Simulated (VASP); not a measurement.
Computed with PBEsol GGA, VASP's PBE PAW potentials (set 64) (plane waves; VASP).

Gaps are without spin-orbit coupling.

| Item | Result |
|---|---|
| volume per atom | 22.04 Å^3/atom |
| band gap (over mesh and band path) | 1.75 eV |
| smallest direct gap (over mesh and band path) | 1.94 eV |

### Question
Which relaxed crystal gives these values?
(A) GaS, P6_3/mmc (194)
(B) CaHI, P4/nmm (129)
(C) PbSe, Cmcm (63)
(D) BaS2, C2/c (15)

### Answer
A, GaS, P6_3/mmc (194)
